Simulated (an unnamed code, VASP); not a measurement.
**Cross-check of CsAgMoO4 between VASP and the unnamed code**

One calculation is typed for both programs; each brings its own data sets. How far apart do they land? The cell is generated by rule, not measured, and may not be a known phase. The cell is taken from a series of runs on this material, whose earlier steps may have relaxed, scaled, displaced or heated it; both programs get it as it stands.

Calculated with the unnamed code; plane waves, with VASP 6.6.1 beside it; PBE with D4.

The structure was built from a prototype and need not be the compound's stable phase.

### 1. The starting structure

It takes space group F-43m (No. 216, cubic). Conventional cell: a = 9.227 Å, b = 9.227 Å, c = 9.227 Å, α = 90.00°, β = 90.00°, γ = 90.00°. Cs has 12 O at 3.87 Å nearest. Ag has 4 O at 2.22 Å nearest. Nearest to Mo lie 4 O at 1.77 Å. Nearest to O lie 1 Mo at 1.77 Å and 1 Ag at 2.22 Å and 3 Cs at 3.87 Å. Farther neighbours and most contacts between anions are not listed.

Structure file:

```cif
data_structure
_symmetry_space_group_name_H-M 'F-43m'
_symmetry_Int_Tables_number 216
_cell_length_a 9.2268
_cell_length_b 9.2268
_cell_length_c 9.2268
_cell_angle_alpha 90.000
_cell_angle_beta 90.000
_cell_angle_gamma 90.000
_cell_volume 785.52
loop_
_atom_site_label
_atom_site_type_symbol
_atom_site_symmetry_multiplicity
_atom_site_Wyckoff_symbol
_atom_site_fract_x
_atom_site_fract_y
_atom_site_fract_z
_atom_site_occupancy
Cs1 Cs 4 c 0.25000 0.25000 0.25000 1
Ag1 Ag 4 b 0.50000 0.00000 0.00000 1
Mo1 Mo 4 d 0.25000 0.25000 0.75000 1
O1 O 16 e 0.86101 0.36101 0.13899 1
```

### 2. VASP: zone-centre phonons, PBE with D4

Second derivatives magnify differences that forces hide, and they need a tight electronic threshold.

Lines of VASP's logs that name or quote its potential files are left out.

File INCAR:

```
SYSTEM = CsAgMoO4
PREC = Accurate
ENCUT = 600
EDIFF = 1E-08
NELM = 120
ISMEAR = 0
SIGMA = 0.01
LREAL = .FALSE.
ALGO = Normal
GGA = PE
IVDW = 13
NBANDS = 36
LASPH = .TRUE.
LORBIT = 11
LWAVE = .FALSE.
LCHARG = .FALSE.
ISIF = 2
IBRION = 6
NFREE = 2
POTIM = 0.015
NSW = 1
GGA_COMPAT = .FALSE.
EFERMI = MIDGAP
KPAR = 2
```

File POSCAR:

```
CsAgMoO4
1.0
    0.0000000000      4.6134148383      4.6134148383
    4.6134148383      0.0000000000      4.6134148383
    4.6134148383      4.6134148383      0.0000000000
Cs Ag Mo O
1 1 1 4
Direct
    0.7500000000      0.7500000000      0.7500000000
    0.5000000000      0.5000000000      0.5000000000
    0.2500000000      0.2500000000      0.2500000000
    0.9169708176      0.3610097275      0.3610097275
    0.3610097275      0.3610097275      0.9169708176
    0.3610097275      0.9169708176      0.3610097275
    0.3610097275      0.3610097275      0.3610097275
```

File KPOINTS:

```
Automatic mesh
0
Gamma
4 4 4
0 0 0
```

The projector-augmented-wave data sets are Cs_sv, Ag, Mo_sv and O (PBE family, release 64).

Run with:

```
$ mpirun -np 2 vasp_std
```

Numbers of over 12 decimals in the logs are rounded to 6 here.

What it wrote:

```text
[banner, memory and clock lines left out]
running    2 mpi-ranks, on    1 nodes
 distrk:  each k-point on    1 cores,    2 groups
 distr:  one band on    1 cores,    1 groups

 POSCAR found type information on POSCAR CsAgMoO
 POSCAR found :  4 types and       7 ions
 LDA part: xc-table for (Slater+PW92), standard interpolation
 POSCAR, INCAR and KPOINTS ok, starting setup
 FFT: planning ... GRIDC
 FFT: planning ... GRID_SOFT
 FFT: planning ... GRID
 WAVECAR not read
 entering main loop
       N       E                     dE             d eps       ncg     rms          rms(c)
DAV:   1     0.502897144347E+03    0.50290E+03   -0.32209E+04   640   0.160E+03
DAV:   2    -0.141541269601E+02   -0.51705E+03   -0.50823E+03   712   0.353E+02
DAV:   3    -0.563302824558E+02   -0.42176E+02   -0.41921E+02   716   0.104E+02
DAV:   4    -0.570659419709E+02   -0.73566E+00   -0.73315E+00   736   0.139E+01
DAV:   5    -0.570817450024E+02   -0.15803E-01   -0.15788E-01   724   0.182E+00    0.614E+01
DAV:   6    -0.479029059229E+02    0.91788E+01   -0.67769E+01   656   0.542E+01    0.129E+01
DAV:   7    -0.465164362472E+02    0.13865E+01   -0.21435E+01   656   0.309E+01    0.185E+01
DAV:   8    -0.459518987498E+02    0.56454E+00   -0.15791E+00   672   0.906E+00    0.643E+00
DAV:   9    -0.458872374480E+02    0.64661E-01   -0.32957E-01   784   0.410E+00    0.174E+00
DAV:  10    -0.458891479994E+02   -0.19106E-02   -0.27339E-02   700   0.120E+00    0.442E-01
DAV:  11    -0.458944731340E+02   -0.53251E-02   -0.74360E-03   628   0.598E-01    0.165E-01
DAV:  12    -0.458954146159E+02   -0.94148E-03   -0.31889E-03   660   0.267E-01    0.991E-02
DAV:  13    -0.458953338723E+02    0.80744E-04   -0.38332E-04   680   0.153E-01    0.802E-02
DAV:  14    -0.458953049238E+02    0.28949E-04   -0.12382E-04   624   0.602E-02    0.384E-02
DAV:  15    -0.458953005744E+02    0.43494E-05   -0.19963E-05   760   0.259E-02    0.852E-03
DAV:  16    -0.458952995539E+02    0.10205E-05   -0.15130E-06   640   0.746E-03    0.869E-03
DAV:  17    -0.458952991816E+02    0.37230E-06   -0.12000E-06   664   0.709E-03    0.165E-03
DAV:  18    -0.458952991568E+02    0.24857E-07   -0.52708E-08   700   0.154E-03    0.629E-04
DAV:  19    -0.458952991432E+02    0.13536E-07   -0.64455E-09   464   0.660E-04    0.208E-04
DAV:  20    -0.458952991454E+02   -0.21892E-08   -0.52029E-09   404   0.387E-04
   1 F= -.46847792E+02 E0= -.46847792E+02  d E =0.000000E+00
[... from here on, the cycles between the ionic steps are left out ...]
   2 F= -.46847792E+02 E0= -.46847792E+02  d E =0.000000E+00
   3 F= -.46847792E+02 E0= -.46847792E+02  d E =0.000000E+00
   4 F= -.46847377E+02 E0= -.46847377E+02  d E =0.000000E+00
   5 F= -.46847377E+02 E0= -.46847377E+02  d E =0.000000E+00
   6 F= -.46841391E+02 E0= -.46841391E+02  d E =0.000000E+00
   7 F= -.46841391E+02 E0= -.46841391E+02  d E =0.000000E+00
   8 F= -.46847040E+02 E0= -.46847040E+02  d E =0.000000E+00
 Finite differences progress:
  Degree of freedom:   4/  4
  Displacement:        1/  2
  Total:               7/  8
 bond charge predicted
       N       E                     dE             d eps       ncg     rms          rms(c)
DAV:   1    -0.458905671032E+02    0.41487E-02   -0.34086E+00  1736   0.988E+00    0.837E-01
DAV:   2    -0.458933993462E+02   -0.28322E-02   -0.41665E-02  2184   0.114E+00    0.558E-01
DAV:   3    -0.458929244484E+02    0.47490E-03   -0.29302E-03  2240   0.373E-01    0.153E-01
DAV:   4    -0.458927693663E+02    0.15508E-03   -0.82088E-04  2160   0.194E-01    0.708E-02
DAV:   5    -0.458927643568E+02    0.50094E-05   -0.18910E-04  2092   0.810E-02    0.240E-02
DAV:   6    -0.458927603026E+02    0.40543E-05   -0.18311E-05  2232   0.257E-02    0.148E-02
DAV:   7    -0.458927596430E+02    0.65960E-06   -0.85033E-06  2124   0.178E-02    0.520E-03
DAV:   8    -0.458927595536E+02    0.89337E-07   -0.23289E-06  2320   0.105E-02    0.191E-03
DAV:   9    -0.458927597362E+02   -0.18253E-06   -0.46667E-07  1936   0.416E-03    0.120E-03
DAV:  10    -0.458927597419E+02   -0.56971E-08   -0.50501E-08  2068   0.155E-03
   9 F= -.46845422E+02 E0= -.46845422E+02  d E =0.000000E+00
 Finite differences progress:
  Degree of freedom:   4/  4
  Displacement:        2/  2
  Total:               8/  8
```

OUTCAR, selected parts (step 2):

```text
ion  position               nearest neighbor table
   1  0.750  0.750  0.750-
   2  0.500  0.500  0.500-   7 2.22   5 2.22   6 2.22   4 2.22
   3  0.250  0.250  0.250-   4 1.77   5 1.77   6 1.77   7 1.77
   4  0.917  0.361  0.361-   3 1.77   2 2.22
   5  0.361  0.361  0.917-   3 1.77   2 2.22
   6  0.361  0.917  0.361-   3 1.77   2 2.22
   7  0.361  0.361  0.361-   3 1.77   2 2.22

  LATTYP: Found a face centered cubic cell.
 ALAT       =     9.2268296766

 Subroutine GETGRP returns: Found 24 space group operations
 (whereof 24 operations were pure point group operations)

The static configuration has the point symmetry T_d .

 Found      8 irreducible k-points:

   k-points           NKPTS =      8   k-points in BZ     NKDIM =      8   number of bands    NBANDS=     36

   dimension x,y,z NGX =    54 NGY =   54 NGZ =   54
   dimension x,y,z NGXF=   108 NGYF=  108 NGZF=  108

   ENCUT  =  600.0 eV  44.10 Ry    6.64 a.u.  13.03 13.03 13.03*2*pi/ulx,y,z

   NELECT =      58.0000    total number of electrons

 k-points in reciprocal lattice and weights: Automatic mesh
   0.00000000  0.00000000  0.00000000       0.016
   0.25000000  0.00000000  0.00000000       0.125
   0.50000000  0.00000000  0.00000000       0.062
   0.25000000  0.25000000  0.00000000       0.094
   0.50000000  0.25000000  0.00000000       0.375
  -0.25000000  0.25000000  0.00000000       0.188
   0.50000000  0.50000000  0.00000000       0.047
  -0.25000000  0.50000000  0.25000000       0.094

 average (electrostatic) potential at core
       1 -50.9973       2 -76.4209       3 -82.1216       4 -74.6038       5 -74.5589
       6 -74.5589       7 -74.5588

 E-fermi :   1.1770

 k-point     1 :       0.0000    0.0000    0.0000
  band No.  band energies     occupation
    ...
     25      -1.4681      2.00000
     26      -1.4572      2.00000
     27      -1.0249      2.00000
     28      -1.0096      2.00000
     29      -1.0079      2.00000
     30       2.6279      0.00000
     31       3.5784      0.00000
     32       3.5867      0.00000
     33       5.3729      0.00000
     34       5.3931      0.00000
    ...

 k-point     2 :       0.2500    0.0000    0.0000
  band No.  band energies     occupation
    ...
     25      -1.2961      2.00000
     26      -1.2941      2.00000
     27      -0.6835      2.00000
     28      -0.6802      2.00000
     29      -0.6425      2.00000
     30       3.0333      0.00000
     31       3.5578      0.00000
     32       3.5649      0.00000
     33       4.7460      0.00000
     34       5.3910      0.00000
    ...

 k-point     3 :       0.5000    0.0000    0.0000
  band No.  band energies     occupation
    ...
     25      -1.2754      2.00000
     26      -1.2738      2.00000
     27      -0.4232      2.00000
     28      -0.4230      2.00000
     29      -0.2886      2.00000
     30       3.5337      0.00000
     31       3.5392      0.00000
     32       3.5447      0.00000
     33       4.4095      0.00000
     34       5.2048      0.00000
    ...

  DFT-D4 for vdW energy calculation

  Edisp (eV):   -0.95266

  Total       0.23843     0.16098     0.16098    -0.12937     0.12339    -0.12937
  in kB       1.94520     1.31336     1.31336    -1.05544     1.00667    -1.05544
  external pressure =        1.52 kB  Pullay stress =        0.00 kB

  energy-cutoff  :      600.00
  volume of cell :      196.38
      direct lattice vectors                 reciprocal lattice vectors
     0.000000000  4.613414838  4.613414838    -0.108379588  0.108379588  0.108379588
     4.613414838  0.000000000  4.613414838     0.108379588 -0.108379588  0.108379588
[...]
5.89585      5.89585      3.33098        -0.073000     -0.062772      0.078830
      5.89585      3.33098      5.89585        -0.073000      0.078830     -0.062772
      3.33098      3.33098      3.33098         0.089686      0.062914      0.062914
 -----------------------------------------------------------------------------------
    total drift:                               -0.000141      0.000010      0.000009

  FREE ENERGIE OF THE ION-ELECTRON SYSTEM (eV)
  ---------------------------------------------------
  free  energy   TOTEN  =       -46.8454219379 eV

  energy  without entropy=      -46.8454219379  energy(sigma->0) =      -46.84542194

 Eigenvectors and eigenvalues of the dynamical matrix
 ----------------------------------------------------

   1 f  =   27.156088 THz   170.626732 2PiTHz  905.829585 cm-1   112.308504 meV
             X         Y         Z           dx          dy          dz
      6.920122  6.920122  6.920122     0.000000    0.000000   -0.000000
      4.613415  4.613415  4.613415     0.000000    0.000000    0.000000
      2.306707  2.306707  2.306707    -0.000000   -0.000000    0.000000
      3.330975  5.895854  5.895854    -0.288675    0.288675    0.288675
      5.895854  5.895854  3.330975     0.288675    0.288675   -0.288675
      5.895854  3.330975  5.895854     0.288675   -0.288675    0.288675
      3.330975  3.330975  3.330975    -0.288675   -0.288675   -0.288675

   2 f  =   25.055717 THz   157.429713 2PiTHz  835.768757 cm-1   103.622073 meV
             X         Y         Z           dx          dy          dz
      6.920122  6.920122  6.920122     0.001303    0.001303    0.001408
      4.613415  4.613415  4.613415    -0.008318   -0.008318   -0.008989
      2.306707  2.306707  2.306707    -0.243786   -0.243786   -0.263439
      3.330975  5.895854  5.895854    -0.142190    0.165116    0.166040
      5.895854  5.895854  3.330975     0.142190    0.142190   -0.118341
      5.895854  3.330975  5.895854     0.165116   -0.142190    0.166040
      3.330975  3.330975  3.330975     0.449496    0.449496    0.450420

   3 f  =   25.055717 THz   157.429713 2PiTHz  835.768757 cm-1   103.622073 meV
             X         Y         Z           dx          dy          dz
      6.920122  6.920122  6.920122     0.001853   -0.000416   -0.001331
      4.613415  4.613415  4.613415    -0.011832    0.002653    0.008494
      2.306707  2.306707  2.306707    -0.346767    0.077764    0.248935
      3.330975  5.895854  5.895854     0.409109   -0.396461   -0.404509
      5.895854  5.895854  3.330975     0.318396    0.298435   -0.313796
      5.895854  3.330975  5.895854     0.118723   -0.106075    0.090713
      3.330975  3.330975  3.330975     0.028010    0.008048    0.000000

   4 f  =   25.055717 THz   157.429713 2PiTHz  835.768757 cm-1   103.622073 meV
             X         Y         Z           dx          dy          dz
      6.920122  6.920122  6.920122    -0.000495    0.001873   -0.001275
      4.613415  4.613415  4.613415     0.003161   -0.011956    0.008139
      2.306707  2.306707  2.306707     0.092651   -0.350406    0.238526
      3.330975  5.895854  5.895854    -0.123651    0.135770    0.108079
      5.895854  5.895854  3.330975     0.285104    0.305936   -0.300675
      5.895854  3.330975  5.895854    -0.401895    0.414015   -0.408754
      3.330975  3.330975  3.330975     0.006859    0.027691   -0.000000

   5 f  =    9.235547 THz    58.028652 2PiTHz  308.064681 cm-1    38.195135 meV
             X         Y         Z           dx          dy          dz
      6.920122  6.920122  6.920122    -0.006580    0.017837   -0.003037
      4.613415  4.613415  4.613415    -0.044341    0.120200   -0.020467
      2.306707  2.306707  2.306707     0.185540   -0.502960    0.085640
      3.330975  5.895854  5.895854     0.105961    0.172514   -0.343869
      5.895854  5.895854  3.330975    -0.342448    0.261579    0.104539
      5.895854  3.330975  5.895854     0.182312    0.096163    0.269956
      3.330975  3.330975  3.330975    -0.266097    0.337930   -0.178453

   6 f  =    9.235547 THz    58.028652 2PiTHz  308.064681 cm-1    38.195135 meV
             X         Y         Z           dx          dy          dz
      6.920122  6.920122  6.920122     0.016122    0.004313   -0.009599
      4.613415  4.613415  4.613415     0.108645    0.029064   -0.064689
      2.306707  2.306707  2.306707    -0.454609   -0.121614    0.270682
      3.330975  5.895854  5.895854     0.129731    0.375794    0.031629
      5.895854  5.895854  3.330975     0.021307   -0.270831    0.140053
      5.895854  3.330975  5.895854     0.371055    0.134470   -0.265249
      3.330975  3.330975  3.330975     0.262631   -0.029508   -0.373673

   7 f  =    9.235547 THz    58.028652 2PiTHz  308.064681 cm-1    38.195135 meV
             X         Y         Z           dx          dy          dz
      6.920122  6.920122  6.920122    -0.008213   -0.005824   -0.016410
      4.613415  4.613415  4.613415    -0.055346   -0.039247   -0.110587
      2.306707  2.306707  2.306707     0.231589    0.164223    0.462736
      3.330975  5.895854  5.895854    -0.379420    0.032170   -0.229718
      5.895854  5.895854  3.330975    -0.233008   -0.173907   -0.376130
      5.895854  3.330975  5.895854     0.033128   -0.380378   -0.169659
      3.330975  3.330975  3.330975     0.179540    0.238641   -0.023247

   8 f  =    7.987827 THz    50.188997 2PiTHz  266.445226 cm-1    33.034983 meV
             X         Y         Z           dx          dy          dz
      6.920122  6.920122  6.920122     0.000000    0.000000   -0.000000
      4.613415  4.613415  4.613415     0.000000    0.000000   -0.000000
      2.306707  2.306707  2.306707    -0.000000   -0.000000    0.000000
      3.330975  5.895854  5.895854     0.187947   -0.219885    0.407832
      5.895854  5.895854  3.330975    -0.187947   -0.219885   -0.407832
      5.895854  3.330975  5.895854    -0.187947    0.219885    0.407832
      3.330975  3.330975  3.330975     0.187947    0.219885   -0.407832

   9 f  =    7.987827 THz    50.188997 2PiTHz  266.445226 cm-1    33.034983 meV
             X         Y         Z           dx          dy          dz
      6.920122  6.920122  6.920122     0.000000    0.000000   -0.000000
      4.613415  4.613415  4.613415     0.000000    0.000000   -0.000000
      2.306707  2.306707  2.306707    -0.000000   -0.000000   -0.000000
      3.330975  5.895854  5.895854    -0.362412   -0.343973   -0.018440
      5.895854  5.895854  3.330975     0.362412   -0.343973    0.018440
      5.895854  3.330975  5.895854     0.362412    0.343973   -0.018440
      3.330975  3.330975  3.330975    -0.362412    0.343973    0.018440

  10 f  =    3.329016 THz    20.916825 2PiTHz  111.044024 cm-1    13.767698 meV
             X         Y         Z           dx          dy          dz
      6.920122  6.920122  6.920122    -0.008317   -0.049620   -0.018717
      4.613415  4.613415  4.613415     0.121328    0.723844    0.273034
      2.306707  2.306707  2.306707    -0.059990   -0.357898   -0.134999
      3.330975  5.895854  5.895854    -0.097303   -0.205168   -0.043832
      5.895854  5.895854  3.330975    -0.008211   -0.223841   -0.132924
      5.895854  3.330975  5.895854    -0.063698   -0.238774   -0.117990
      3.330975  3.330975  3.330975     0.025394   -0.190235   -0.028898

  11 f  =    3.329016 THz    20.916825 2PiTHz  111.044024 cm-1    13.767698 meV
             X         Y         Z           dx          dy          dz
      6.920122  6.920122  6.920122    -0.046485   -0.002298    0.026750
      4.613415  4.613415  4.613415     0.678103    0.033529   -0.390219
      2.306707  2.306707  2.306707    -0.335282   -0.016578    0.192940
      3.330975  5.895854  5.895854    -0.178999   -0.075682    0.075970
      5.895854  5.895854  3.330975    -0.174872    0.055809    0.071843
      5.895854  3.330975  5.895854    -0.227027   -0.027653    0.155305
      3.330975  3.330975  3.330975    -0.222900    0.007781    0.159432

  12 f  =    3.329016 THz    20.916825 2PiTHz  111.044024 cm-1    13.767698 meV
             X         Y         Z           dx          dy          dz
      6.920122  6.920122  6.920122    -0.025528    0.020352   -0.042612
      4.613415  4.613415  4.613415     0.372390   -0.296890    0.621611
      2.306707  2.306707  2.306707    -0.184125    0.146795   -0.307350
      3.330975  5.895854  5.895854    -0.130338    0.103318   -0.225397
    [... 90 further lines ...]
      5.895854  5.895854  3.330975    -0.156357    0.058406   -0.097951
      5.895854  3.330975  5.895854     0.156357    0.472094    0.315737
      3.330975  3.330975  3.330975     0.374144   -0.472094    0.097951

 ELASTIC MODULI CONTR FROM IONIC RELAXATION (kBar)
 Direction    XX          YY          ZZ          XY          YZ          ZX
 --------------------------------------------------------------------------------
 XX        -470.7119   -234.8036   -234.8036      0.0000     -0.0000      0.0000
 YY        -234.8036   -470.7119   -234.8036      0.0000      0.0000      0.0000
 ZZ        -234.8036   -234.8036   -470.7119      0.0000     -0.0000      0.0000
 XY           0.0000      0.0000      0.0000   -449.0654     -0.0000     -0.0000
 YZ          -0.0000      0.0000     -0.0000     -0.0000   -449.0654      0.0000
 ZX           0.0000      0.0000      0.0000     -0.0000      0.0000   -449.0654
 --------------------------------------------------------------------------------

 total charge
# of ion       s       p       d       tot
------------------------------------------
    1        1.827   4.709   0.009   6.545
    2        0.216   0.224   9.336   9.776
    3        2.455   6.376   4.093  12.924
    4        1.572   3.427   0.000   4.999
    5        1.572   3.427   0.000   4.999
    6        1.572   3.427   0.000   4.999
    7        1.572   3.427   0.000   4.999
--------------------------------------------------
tot         10.786  25.018  13.438  49.242

[... 3 further parts left out ...]
```

CONTCAR:

```
CsAgMoO4
   1.00000000000000
     0.0000000000000000    4.6134148382999998    4.6134148382999998
     4.6134148382999998    0.0000000000000000    4.6134148382999998
     4.6134148382999998    4.6134148382999998    0.0000000000000000
  Cs              Ag              Mo              O
     1     1     1     4
Direct
     0.7500000000000000    0.7500000000000000    0.7500000000000000
     0.5000000000000000    0.5000000000000000    0.5000000000000000
     0.2500000000000000    0.2500000000000000    0.2500000000000000
     0.9185965114217978    0.3593840336782027    0.3593840336782027
     0.3610097274999973    0.3610097274999973    0.9169708176000029
     0.3610097274999973    0.9169708176000029    0.3610097274999973
     0.3610097274999973    0.3610097274999973    0.3610097274999973
```

This run has no spin polarisation, so a moment on Mo, if there is one, isn't seen.

Levels, forces or a CONTCAR printed for this step are those of its last displaced cell, not of the structure at rest.

(Part 1 of 2 ends here.)

[Lines on the potential files, build, host, timing and source positions are cut from VASP's logs without a mark.]

[Logs are printed without paths, hosts, clocks, repeated set-up lines and the standing remarks that a program may print on its own settings, such as how far it seeks lower states.]

[Hosts, paths, dates, database ids (printed as entryN), source tags and the programs' standing remarks are cut or masked in the printed files.]

[VASP runs that did not converge can be left out without a line of their own.]
